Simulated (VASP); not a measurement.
Calculation: LDA (Ceperley-Alder, Perdew-Zunger), VASP's LDA PAW potentials (set 64) (plane waves; VASP).

VASP ran on this input.

INCAR:
```
SIGMA = 0.1   ! width (eV)
LMAXMIX = 4   ! l cut-off of mixed one-centre charges
NELM = 100
ISIF = 3   ! ions, shape and volume
ISMEAR = 1
LASPH = .TRUE.   ! aspherical one-centre terms
IBRION = 2   ! conjugate gradients
ALGO = Normal
LATTICE_CONSTRAINTS = .FALSE. .FALSE. .TRUE.
SYSTEM = Ge
EDIFFG = -0.01
LCHARG = .FALSE.
LWAVE = .FALSE.
ENCUT = 500
LREAL = .FALSE.
NSW = 30
EDIFF = 1E-6   ! SCF stop (eV)
PREC = Accurate
```

**KPOINTS**
```
Automatic mesh
0
Gamma
6 8 8
0 0 0
```

POSCAR:
```
Ge
1
    5.5562291511     0.0000000000     0.0000000000
    0.0000000000     3.9767877979     0.0000000000
    0.0000000000     0.0000000000     3.9926949491
Ge
4
Direct
  0.0000000000   0.0000000000   0.0000000000
  0.2500000000   0.0000000000   0.5000000000
  0.5000000000   0.5000000000   0.5000000000
  0.7500000000   0.5000000000   0.0000000000
```

POTCAR, in this order: Ge_d (LDA.64 set). Program: vasp_std.

What VASP printed:

File OSZICAR:
```
       N       E                     dE             d eps       ncg     rms          rms(c)
DAV:   1     0.485413832009E+03    0.48541E+03   -0.28492E+04  7307   0.455E+03
DAV:   2     0.609292200083E+02   -0.42448E+03   -0.41847E+03  6600   0.821E+02
DAV:   3    -0.171278262157E+02   -0.78057E+02   -0.77202E+02  7429   0.213E+02
DAV:   4    -0.210631258567E+02   -0.39353E+01   -0.39259E+01  7562   0.571E+01
DAV:   5    -0.211422111858E+02   -0.79085E-01   -0.79056E-01  7616   0.893E+00    0.485E+00
DAV:   6    -0.208957958144E+02    0.24642E+00   -0.11956E-01  7569   0.237E+00    0.278E+00
DAV:   7    -0.207697928197E+02    0.12600E+00   -0.20585E-01  7025   0.253E+00    0.191E-01
DAV:   8    -0.207714620944E+02   -0.16693E-02   -0.13997E-02  7948   0.106E+00    0.872E-02
DAV:   9    -0.207715890640E+02   -0.12697E-03   -0.24313E-04  7959   0.102E-01    0.227E-02
DAV:  10    -0.207715814800E+02    0.75840E-05   -0.18425E-05  8237   0.585E-02    0.131E-02
DAV:  11    -0.207715812755E+02    0.20447E-06   -0.27205E-06  5602   0.189E-02
   1 F= -.20771581E+02 E0= -.20771572E+02  d E =-.207716E+02
       N       E                     dE             d eps       ncg     rms          rms(c)
DAV:   1    -0.207716113136E+02   -0.29834E-04   -0.56874E-02  7818   0.167E+00    0.188E-02
DAV:   2    -0.207716962452E+02   -0.84932E-04   -0.89799E-04  8345   0.274E-01    0.851E-03
DAV:   3    -0.207716969353E+02   -0.69004E-06   -0.15810E-05  8134   0.345E-02    0.431E-03
DAV:   4    -0.207716967658E+02    0.16944E-06   -0.60972E-07  4206   0.836E-03
   2 F= -.20771697E+02 E0= -.20771683E+02  d E =-.115490E-03
```

**OUTCAR**
```
------------------------ aborting loop because EDIFF is reached ----------------------------------------
  FORCE on cell =-STRESS in cart. coord.  units (eV):
  Direction    XX          YY          ZZ          XY          YZ          ZX
  --------------------------------------------------------------------------------------
  Total        0.6059875      0.2558872      0.0002161      0.0000000      0.0000000      0.0000000
  in kB       11.0047617      4.6469234      0.0039247      0.0000000      0.0000000      0.0000000
  external PRESSURE =       5.2185366 kB  Pullay stress =       0.0000000 kB
  volume of cell :       88.23
      direct lattice vectors                 reciprocal lattice vectors
     5.556229151  0.000000000  0.000000000     0.179978178  0.000000000  0.000000000
     0.000000000  3.976787798  0.000000000     0.000000000  0.251459231  0.000000000
     0.000000000  0.000000000  3.992831708     0.000000000  0.000000000  0.250448823
 POSITION                                       TOTAL-FORCE (eV/Angst)
 -----------------------------------------------------------------------------------
      0.00177      0.00000      3.99283        -0.004613     -0.000000      0.000000
      1.38728      0.00000      1.99642         0.004613      0.000000     -0.000000
      2.77989      1.98839      1.99642        -0.004613      0.000000      0.000000
      4.16540      1.98839      3.99283         0.004613      0.000000     -0.000000
 -----------------------------------------------------------------------------------
    total drift:                                0.000000     -0.000000     -0.000000
  FREE ENERGIE OF THE ION-ELECTRON SYSTEM (eV)
  ---------------------------------------------------
  free  energy   TOTEN  =       -20.7716967658 eV

  energy  without entropy=      -20.7716569368  energy(sigma->0) =      -20.77168349

 reached required accuracy - stopping structural energy minimisation
```
(Selected blocks of OUTCAR.)

File CONTCAR:
```
Ge
   1.00000000000000
     5.5562291511000002    0.0000000000000000    0.0000000000000000
     0.0000000000000000    3.9767877979000001    0.0000000000000000
     0.0000000000000000    0.0000000000000000    3.9928317076650419
  Ge
     4
Direct
     0.0003192768530675    0.0000000000000000    1.0000000000000000
     0.2496807231469325    0.0000000000000000    0.5000000000000000
     0.5003192768530675    0.5000000000000000    0.5000000000000000
     0.7496807231469325    0.5000000000000000    1.0000000000000000
```

The compound is Ge in the diamond structure. This bulk cell, without vacuum, stands for a (110) film held at an in-plane strain of -1 % along x and +0 % along y. The strains are counted from a relaxed cell that is slightly off cubic, an artefact of the k-mesh, so small differences between the axes aren't all due to strain. Symmetry was kept, so distortions that lower it aren't found.
